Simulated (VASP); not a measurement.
Calculation: PBE GGA, VASP's PBE PAW potentials (set 64) (plane waves; VASP 6.6.1).

VASP ran on this input.

File KPOINTS:
```
kpoints
0
G
  10 10 6
0 0 0
```

INCAR:
```
SYSTEM = TiS2
PREC = Accurate; ENCUT = 480; LREAL = .FALSE.
LASPH = .TRUE.
EDIFF = 1E-7; NELM = 100; ALGO = Normal
LMAXMIX = 4
ISMEAR = 1; SIGMA = 0.1
GGA = PE
IBRION = 2; NSW = 30; ISIF = 2
EDIFFG = -0.01
LWAVE = .FALSE.; LCHARG = .FALSE.
```

### POSCAR
```
TiS2
1
    1.7036128645    -2.9507444097     0.0000000000
    1.7036128645     2.9507444097     0.0000000000
    0.0000000000     0.0000000000     6.3299407869
Ti S
1 2
Direct
  0.0000000000   0.0000000000   0.0000000000
  0.3333330000   0.6666670000   0.2317725346
  0.6666670000   0.3333330000   0.7682274654
```

POTCAR, in this order: Ti_sv S (PBE.64 set). Program: vasp_std.

Output of the run:

**OSZICAR**
```
       N       E                     dE             d eps       ncg     rms          rms(c)
DAV:   1     0.199949999294E+03    0.19995E+03   -0.11361E+04  2304   0.140E+03
DAV:   2    -0.206624874671E+01   -0.20202E+03   -0.20017E+03  2560   0.363E+02
DAV:   3    -0.233205147125E+02   -0.21254E+02   -0.20367E+02  3672   0.107E+02
DAV:   4    -0.238718278580E+02   -0.55131E+00   -0.55115E+00  2928   0.180E+01
DAV:   5    -0.238957486197E+02   -0.23921E-01   -0.23920E-01  3784   0.319E+00    0.144E+01
DAV:   6    -0.212098586162E+02    0.26859E+01   -0.44997E+01  3248   0.527E+01    0.122E+01
DAV:   7    -0.202854901613E+02    0.92437E+00   -0.25154E+01  3272   0.351E+01    0.588E+00
DAV:   8    -0.200262966707E+02    0.25919E+00   -0.50170E+00  2904   0.173E+01    0.316E+00
DAV:   9    -0.199443794914E+02    0.81917E-01   -0.50008E-01  2992   0.559E+00    0.937E-01
DAV:  10    -0.199389351516E+02    0.54443E-02   -0.84103E-02  3120   0.219E+00    0.427E-01
DAV:  11    -0.199429449678E+02   -0.40098E-02   -0.44065E-02  3200   0.148E+00    0.468E-01
DAV:  12    -0.199390725793E+02    0.38724E-02   -0.21878E-02  3264   0.104E+00    0.741E-02
DAV:  13    -0.199391070030E+02   -0.34424E-04   -0.25147E-04  2448   0.131E-01    0.459E-02
DAV:  14    -0.199390815715E+02    0.25432E-04   -0.23014E-04  3600   0.938E-02    0.150E-02
DAV:  15    -0.199390838050E+02   -0.22335E-05   -0.63199E-06  2400   0.225E-02    0.849E-03
DAV:  16    -0.199390844966E+02   -0.69165E-06   -0.15335E-06  3080   0.737E-03    0.460E-03
DAV:  17    -0.199390845477E+02   -0.51104E-07   -0.86535E-07  2592   0.666E-03
   1 F= -.19939085E+02 E0= -.19938966E+02  d E =-.199391E+02
       N       E                     dE             d eps       ncg     rms          rms(c)
DAV:   1    -0.199525533874E+02   -0.13469E-01   -0.13973E+00  2304   0.556E+00    0.775E-01
DAV:   2    -0.199579009986E+02   -0.53476E-02   -0.65846E-02  2520   0.177E+00    0.411E-01
DAV:   3    -0.199575661333E+02    0.33487E-03   -0.73235E-03  3424   0.697E-01    0.206E-01
DAV:   4    -0.199573441388E+02    0.22199E-03   -0.18108E-03  3136   0.300E-01    0.189E-01
DAV:   5    -0.199573016589E+02    0.42480E-04   -0.82818E-04  2376   0.198E-01    0.521E-02
DAV:   6    -0.199572979580E+02    0.37009E-05   -0.78107E-05  2416   0.644E-02    0.206E-02
DAV:   7    -0.199572981200E+02   -0.16195E-06   -0.71776E-06  3048   0.202E-02    0.425E-03
DAV:   8    -0.199572975112E+02    0.60878E-06   -0.41249E-06  2512   0.105E-02    0.126E-03
DAV:   9    -0.199572975561E+02   -0.44886E-07   -0.52279E-07  2512   0.426E-03
   2 F= -.19957298E+02 E0= -.19957091E+02  d E =-.182130E-01
       N       E                     dE             d eps       ncg     rms          rms(c)
DAV:   1    -0.199586692459E+02   -0.13717E-02   -0.91060E-01  2304   0.450E+00    0.607E-01
DAV:   2    -0.199621267333E+02   -0.34575E-02   -0.42105E-02  2512   0.142E+00    0.328E-01
DAV:   3    -0.199619188538E+02    0.20788E-03   -0.41568E-03  3424   0.535E-01    0.166E-01
DAV:   4    -0.199617934883E+02    0.12537E-03   -0.11026E-03  3080   0.236E-01    0.153E-01
DAV:   5    -0.199617659196E+02    0.27569E-04   -0.55520E-04  2384   0.165E-01    0.412E-02
DAV:   6    -0.199617628408E+02    0.30788E-05   -0.52397E-05  2400   0.531E-02    0.167E-02
DAV:   7    -0.199617632557E+02   -0.41487E-06   -0.45571E-06  3064   0.161E-02    0.356E-03
DAV:   8    -0.199617628050E+02    0.45066E-06   -0.28285E-06  2512   0.873E-03    0.961E-04
DAV:   9    -0.199617628563E+02   -0.51289E-07   -0.38816E-07  2448   0.364E-03
   3 F= -.19961763E+02 E0= -.19961558E+02  d E =-.226783E-01
```

**OUTCAR**
```
------------------------ aborting loop because EDIFF is reached ----------------------------------------
  FORCE on cell =-STRESS in cart. coord.  units (eV):
  Direction    XX          YY          ZZ          XY          YZ          ZX
  --------------------------------------------------------------------------------------
  Total        0.0690558      0.0690558      0.0408767      0.0000000     -0.0000000      0.0000000
  in kB        1.7385162      1.7385166      1.0290928      0.0000000     -0.0000000      0.0000000
  external PRESSURE =       1.5020419 kB  Pullay stress =       0.0000000 kB
  volume of cell :       63.64
      direct lattice vectors                 reciprocal lattice vectors
     1.703612864 -2.950744410  0.000000000     0.293493910 -0.169448766  0.000000000
     1.703612864  2.950744410  0.000000000     0.293493910  0.169448766  0.000000000
     0.000000000  0.000000000  6.329940787     0.000000000  0.000000000  0.157979361
  FREE ENERGIE OF THE ION-ELECTRON SYSTEM (eV)
  ---------------------------------------------------
  free  energy   TOTEN  =       -19.9617628563 eV

  energy  without entropy=      -19.9611475052  energy(sigma->0) =      -19.96155774

 reached required accuracy - stopping structural energy minimisation
```
(Selected blocks of OUTCAR.)

File CONTCAR:
```
TiS2
   1.00000000000000
     1.7036128644999999   -2.9507444097000000    0.0000000000000000
     1.7036128644999999    2.9507444097000000    0.0000000000000000
     0.0000000000000000    0.0000000000000000    6.3299407868999999
  Ti              S
     1     2
Direct
     0.0000000000000000    0.0000000000000000    0.0000000000000000
     0.3333330000000032    0.6666669999999968    0.2247468579931838
     0.6666669999999968    0.3333330000000032    0.7752531420068162
```

Without a dispersion term in the relaxation, distances and binding between the weakly bound layers, chains or molecules are unreliable, and so is what depends on them.

The compound is TiS2 in the 1T layered structure. This cell was strained or had an atom moved on purpose. Symmetry was kept, so distortions that lower it aren't found.
